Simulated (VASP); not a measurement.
BP (zinc blende): the LDA highest Γ mode (no LO-TO splitting) against the volume, with the cell scaled uniformly; LDA's own equilibrium is at 11.312 Å³/atom. VASP (PAW), 520 eV cut-off, 16×16×16 Γ-centred mesh, Gaussian smearing of 0.010 eV, potentials B P.  These are the first row's settings; the mesh is finer where the gap is small. Fit ln ω as a straight line in ln V.

```csv
V (Å³/atom),ln(ω/cm⁻¹)
10.294,6.8023
10.634,6.7703
10.973,6.7390
11.312,6.7086
11.652,6.6788
11.991,6.6496
```

Fit the rows as the text says and predict the value at 9.955.

The slope is -1.00, a mode Grüneisen parameter of 1.00. The line misses the rows by up to 0.0004 and gives 6.8362 at 9.955. The run gave 6.8352, -0.0010 from the line.

Left out are failed runs and those whose mesh is unfit for this quantity.

The compound is BP in the zinc blende structure.
